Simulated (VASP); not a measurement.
Method: LDA (Ceperley-Alder, Perdew-Zunger), VASP's LDA PAW potentials (set 64) (plane waves; VASP 6.6.1).

The input files of a VASP run:

**INCAR**
```
EDIFF = 1E-6
ALGO = Normal
LMAXMIX = 4
LWAVE = .FALSE.
ISIF = 3
SYSTEM = ZrN
NELM = 100   ! most electronic steps
PREC = Accurate
LCHARG = .FALSE.
ISMEAR = 1   ! Methfessel-Paxton
LREAL = .FALSE.   ! projection in real space or not
ENCUT = 620
IBRION = 2   ! conjugate gradients
LASPH = .TRUE.   ! aspherical one-centre terms
PSTRESS = 450
SIGMA = 0.1
NSW = 40   ! most ionic steps
EDIFFG = -0.02   ! ionic stop
```

### POSCAR
```
ZrN
1.0
  0.0000000000   2.1989260983   2.1989260983
  2.1989260983   0.0000000000   2.1989260983
  2.1989260983   2.1989260983   0.0000000000
Zr N
1 1
direct
  0.0000000000   0.0000000000   0.0000000000
  0.5000000000   0.5000000000   0.5000000000
```

**KPOINTS**
```
Automatic mesh
0
Gamma
14 14 14
0 0 0
```

POTCAR, in this order: Zr_sv N (LDA.64 set). Program: vasp_std.

What VASP printed:

### OUTCAR
```
 ion  position               nearest neighbor table
   1  0.000  0.000  0.000-   2 2.20   2 2.20   2 2.20   2 2.20   2 2.20   2 2.20
   2  0.500  0.500  0.500-   1 2.20   1 2.20   1 2.20   1 2.20   1 2.20   1 2.20
  LATTYP: Found a face centered cubic cell.
 ALAT       =     4.3978521966
 Subroutine PRICEL returns:
 Original cell was already a primitive cell.
 Subroutine GETGRP returns: Found 48 space group operations
The static configuration has the point symmetry O_h .
The dynamic configuration has the point symmetry O_h .
 Subroutine INISYM returns: Found 48 space group operations
 Subroutine IBZKPT returns following result:
 Found    104 irreducible k-points:

 Following reciprocal coordinates:
            Coordinates               Weight
  0.000000  0.000000  0.000000      1.000000
  0.071429  0.000000  0.000000      8.000000
  0.142857  0.000000  0.000000      8.000000
  0.214286  0.000000  0.000000      8.000000
  0.285714  0.000000  0.000000      8.000000
  0.357143  0.000000  0.000000      8.000000
  0.428571  0.000000  0.000000      8.000000
  0.500000  0.000000  0.000000      4.000000
  0.071429  0.071429  0.000000      6.000000
  0.142857  0.071429  0.000000     24.000000
  0.214286  0.071429  0.000000     24.000000
  0.285714  0.071429  0.000000     24.000000
  0.357143  0.071429  0.000000     24.000000
  0.428571  0.071429  0.000000     24.000000
  0.500000  0.071429  0.000000     24.000000
 -0.428571  0.071429  0.000000     24.000000
 -0.357143  0.071429  0.000000     24.000000
 -0.285714  0.071429  0.000000     24.000000
 -0.214286  0.071429  0.000000     24.000000
 -0.142857  0.071429  0.000000     24.000000
 -0.071429  0.071429  0.000000     12.000000
  0.142857  0.142857  0.000000      6.000000
  0.214286  0.142857  0.000000     24.000000
  0.285714  0.142857  0.000000     24.000000
...
```

File OSZICAR:
```
       N       E                     dE             d eps       ncg     rms          rms(c)
DAV:   1     0.146621645773E+03    0.14662E+03   -0.10773E+04  2496   0.164E+03
DAV:   2    -0.182257196117E+02   -0.16485E+03   -0.15566E+03  2908   0.397E+02
DAV:   3    -0.254233924549E+02   -0.71977E+01   -0.70807E+01  3360   0.798E+01
DAV:   4    -0.256818280558E+02   -0.25844E+00   -0.25829E+00  3396   0.139E+01
DAV:   5    -0.256871983658E+02   -0.53703E-02   -0.53701E-02  3372   0.176E+00    0.294E+01
DAV:   6    -0.223506202066E+02    0.33366E+01   -0.16717E+01  2804   0.351E+01    0.131E+01
DAV:   7    -0.222665863548E+02    0.84034E-01   -0.83766E-01  3240   0.817E+00    0.870E+00
DAV:   8    -0.222461385975E+02    0.20448E-01   -0.12450E-01  2892   0.350E+00    0.114E+00
DAV:   9    -0.222436568581E+02    0.24817E-02   -0.25603E-02  3220   0.117E+00    0.398E-01
DAV:  10    -0.222436018159E+02    0.55042E-04   -0.27564E-03  2840   0.643E-01    0.236E-01
DAV:  11    -0.222435777670E+02    0.24049E-04   -0.21540E-04  2808   0.195E-01    0.546E-02
DAV:  12    -0.222435735872E+02    0.41798E-05   -0.82630E-06  3372   0.346E-02    0.615E-03
DAV:  13    -0.222435735186E+02    0.68578E-07   -0.41710E-07  1600   0.826E-03
   1 F= -.16270968E+02 E0= -.16270655E+02  d E =-.162710E+02
       N       E                     dE             d eps       ncg     rms          rms(c)
DAV:   1    -0.232554764333E+02   -0.10119E+01   -0.79112E+01  2500   0.111E+02    0.280E+01
DAV:   2    -0.212901609594E+02    0.19653E+01   -0.34613E+00  2516   0.251E+01    0.822E+00
DAV:   3    -0.209650966549E+02    0.32506E+00   -0.27487E+00  3500   0.156E+01    0.360E+00
DAV:   4    -0.210075659370E+02   -0.42469E-01   -0.51679E-02  2944   0.273E+00    0.178E+00
DAV:   5    -0.210434487487E+02   -0.35883E-01   -0.41833E-02  3880   0.134E+00    0.636E-01
DAV:   6    -0.210513109804E+02   -0.78622E-02   -0.12074E-02  4016   0.793E-01    0.125E-01
DAV:   7    -0.210514026628E+02   -0.91682E-04   -0.13024E-04  2800   0.158E-01    0.488E-02
DAV:   8    -0.210514256222E+02   -0.22959E-04   -0.33586E-05  3160   0.825E-02    0.982E-03
DAV:   9    -0.210514248542E+02    0.76803E-06   -0.27154E-06  2816   0.133E-02
   2 F= -.15899616E+02 E0= -.15899332E+02  d E =0.371352E+00
       N       E                     dE             d eps       ncg     rms          rms(c)
DAV:   1    -0.231182633060E+02   -0.20668E+01   -0.44034E+01  2512   0.873E+01    0.187E+01
DAV:   2    -0.223282031640E+02    0.79006E+00   -0.32909E+00  2896   0.216E+01    0.696E+00
DAV:   3    -0.220437870508E+02    0.28442E+00   -0.15883E+00  3508   0.127E+01    0.241E+00
DAV:   4    -0.220606773668E+02   -0.16890E-01   -0.36207E-02  2884   0.245E+00    0.112E+00
DAV:   5    -0.220772923080E+02   -0.16615E-01   -0.10320E-02  3972   0.731E-01    0.554E-01
DAV:   6    -0.220844540829E+02   -0.71618E-02   -0.10323E-02  4048   0.694E-01    0.815E-02
DAV:   7    -0.220844869868E+02   -0.32904E-04   -0.56121E-05  2776   0.951E-02    0.447E-02
DAV:   8    -0.220845117286E+02   -0.24742E-04   -0.21808E-05  3152   0.672E-02    0.340E-03
DAV:   9    -0.220845117330E+02   -0.44704E-08   -0.12693E-06  2252   0.848E-03
   3 F= -.16305793E+02 E0= -.16305488E+02  d E =-.348246E-01
       N       E                     dE             d eps       ncg     rms          rms(c)
DAV:   1    -0.220762414375E+02    0.82703E-02   -0.78079E-03  2516   0.112E+00    0.245E-01
DAV:   2    -0.220760646744E+02    0.17676E-03   -0.46692E-04  2572   0.280E-01    0.762E-02
DAV:   3    -0.220760264594E+02    0.38215E-04   -0.24027E-04  3568   0.151E-01    0.306E-02
DAV:   4    -0.220760300339E+02   -0.35745E-05   -0.46037E-06  2848   0.271E-02    0.157E-02
DAV:   5    -0.220760333460E+02   -0.33121E-05   -0.31489E-06  3048   0.112E-02    0.686E-03
DAV:   6    -0.220760342801E+02   -0.93406E-06   -0.12504E-06  1980   0.851E-03
   4 F= -.16305874E+02 E0= -.16305570E+02  d E =-.349059E-01
```

File OUTCAR:
```
------------------------ aborting loop because EDIFF is reached ----------------------------------------
  FORCE on cell =-STRESS in cart. coord.  units (eV):
  Direction    XX          YY          ZZ          XY          YZ          ZX
  --------------------------------------------------------------------------------------
  Total        5.7584629      5.7584629      5.7584629     -0.0000000      0.0000000     -0.0000000
  in kB      449.0877468    449.0877468    449.0877468     -0.0000000      0.0000000     -0.0000000
  external PRESSURE =      -0.9122532 kB  Pullay stress =     450.0000000 kB
  volume of cell :       20.54
      direct lattice vectors                 reciprocal lattice vectors
     0.000000000  2.173795335  2.173795335    -0.230012454  0.230012454  0.230012454
     2.173795335 -0.000000000  2.173795335     0.230012454 -0.230012454  0.230012454
     2.173795335  2.173795335 -0.000000000     0.230012454  0.230012454 -0.230012454
  FREE ENERGIE OF THE ION-ELECTRON SYSTEM (eV)
  ---------------------------------------------------
  free  energy   TOTEN  =       -22.0760342801 eV

  energy  without entropy=      -22.0751217837  energy(sigma->0) =      -22.07573011
  enthalpy is  TOTEN    =       -16.3058739014 eV   P V=        5.7701603787

 reached required accuracy - stopping structural energy minimisation
```
(Selected blocks of OUTCAR.)

### CONTCAR
```
ZrN
   1.00000000000000
     0.0000000000000000    2.1737953350482484    2.1737953350482484
     2.1737953350482484   -0.0000000000000000    2.1737953350482484
     2.1737953350482484    2.1737953350482484   -0.0000000000000000
  Zr              N
     1     1
Direct
     1.0000000000000000    1.0000000000000000    0.0000000000000000
     0.5000000000000000    0.5000000000000000    0.5000000000000000
```

Energy and stress use the plane-wave basis of the starting cell.

The compound is ZrN in the rock salt structure. This run relaxes it under an external pressure of 45 GPa. Symmetry was kept, so distortions that lower it aren't found. The electron count is odd and the run is not spin-polarised, which forces a metal.
